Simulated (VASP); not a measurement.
VASP runs on VO₂ (space group Pnnm) share one base input (PBEsol GGA, plane waves, VASP's PBE PAW potentials (set 64)) and change the settings named in each case.

### KPOINTS
```
Automatic mesh
0
Gamma
4 4 5
0 0 0
```

**POSCAR**
```
VO2
1
    4.5517540000     0.0000000000     0.0000000000
    0.0000000000     4.6033410000     0.0000000000
    0.0000000000     0.0000000000     3.0870210000
V O
2 4
Direct
  0.0000000000   0.0000000000   0.5000000000
  0.5000000000   0.5000000000   0.0000000000
  0.2902700000   0.3083300000   0.5000000000
  0.7097300000   0.6916700000   0.5000000000
  0.7902700000   0.1916700000   0.0000000000
  0.2097300000   0.8083300000   0.0000000000
```

INCAR:
```
ISMEAR  =  0   ! Gaussian
LWAVE  =  .False.
GGA  =  PS   ! PBEsol
SIGMA  =  0.136
NELM  =  100   ! most electronic steps
ISIF  =  2   ! forces and stress, cell fixed
ENCUT  =  400
LASPH  =  .True.   ! aspherical one-centre terms
LREAL  =  .False.   ! projection in real space or not
LCHARG  =  .False.
EDIFF  =  1E-6   ! SCF stop (eV)
LMAXMIX  =  4   ! l cut-off of mixed one-centre charges
PREC  =  Accurate
LORBIT  =  11
ALGO  =  Normal
SYSTEM  =  VO2
ISPIN  =  2   ! spin-polarised
```

POTCAR, in this order: V_sv O (PBE.64 set). Program: vasp_std. The INCAR's line for the spin-polarised start is left out here.

```
change                                                                 E(σ→0) (eV/atom)  pressure (GPa)  −TS (eV)
---------------------------------------------------------------------  ----------------  --------------  --------
base run                                                                        -8.9800          -30.70   -0.0504
GGA removed, POTCAR V_sv O (LDA.64 set)                                         -9.3929             ___   -0.0493
KPOINTS 3×3×4 Γ-centred mesh                                                    -8.9830          -30.72   -0.0413
LDAU = .TRUE., LDAUJ = 0 0, LDAUL = 2 -1, LDAUTYPE = 2, LDAUU = 5.0 0           -7.7267          -21.26    0.0000
```

Problem. One entry is withheld; supply it.

Solution. 
- GGA removed, POTCAR V_sv O (LDA.64 set), pressure (GPa): -36.15

Energies of different potentials or functionals have different zeros.  The run has a spin-polarised start. The base and LDA runs end ferromagnetic, with 2 μB per cell. Other spin orders were not tried in this run. At 400 eV the pressure can carry a Pulay error.

Left out are runs that ran out of time, are held back, or changed the cell or the kind of run, fixed moments of cells without a moment, rows past the twelfth, gaps on odd meshes, pressures of charged cells and columns that move by less than the noise.

The structure comes from a computed database's VO2 entry (Pnnm); how it stands against other phases isn't given here. The cell was not relaxed at this level, its lattice was scaled by up to 2.5 %.
